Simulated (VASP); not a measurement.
OSZICAR of a VASP run on CsCl (CsCl type):

**OSZICAR**
```
       N       E                     dE             d eps       ncg     rms          rms(c)
DAV:   1     0.992282655327E+02    0.99228E+02   -0.68695E+03   480   0.114E+03
DAV:   2    -0.738208212207E-01   -0.99302E+02   -0.91686E+02   784   0.187E+02
DAV:   3    -0.690498953607E+01   -0.68312E+01   -0.68095E+01   592   0.568E+01
DAV:   4    -0.697660037816E+01   -0.71611E-01   -0.71574E-01   572   0.716E+00
DAV:   5    -0.697761644926E+01   -0.10161E-02   -0.10160E-02   596   0.858E-01    0.232E+00
DAV:   6    -0.658800196231E+01    0.38961E+00   -0.65130E-01   556   0.454E+00    0.178E+00
DAV:   7    -0.654020757371E+01    0.47794E-01   -0.21004E-01   644   0.252E+00    0.106E+00
DAV:   8    -0.654079701892E+01   -0.58945E-03   -0.16565E-02   568   0.979E-01    0.147E-01
DAV:   9    -0.654121816352E+01   -0.42114E-03   -0.48779E-03   608   0.434E-01    0.126E-01
DAV:  10    -0.654130801776E+01   -0.89854E-04   -0.42368E-04   564   0.161E-01    0.175E-02
DAV:  11    -0.654132447968E+01   -0.16462E-04   -0.50478E-05   604   0.487E-02    0.672E-03
DAV:  12    -0.654132428262E+01    0.19706E-06   -0.12899E-05   572   0.224E-02    0.350E-03
DAV:  13    -0.654132405872E+01    0.22389E-06   -0.44709E-07   380   0.517E-03
   1 F= -.70160308E+01 E0= -.70160308E+01  d E =-.701603E+01
```

Which electronic solver shows in the log?

It is blocked Davidson (ALGO = Normal, or the opening steps of other solvers). The INCAR had ALGO = Normal.

Can the final energy be trusted as converged?

The calculation finished and met its thresholds. It stopped with EDIFF = 1E-6, NELM = 100, NSW = 60 and EDIFFG = -0.01 after 1 ionic step (PBE GGA with D3 dispersion (zero damping), plane waves, VASP's PBE PAW potentials (set 64)).

The compound is CsCl in the CsCl type structure. It was relaxed first, which changed the volume by +6 %. The start is the result of an earlier pass.
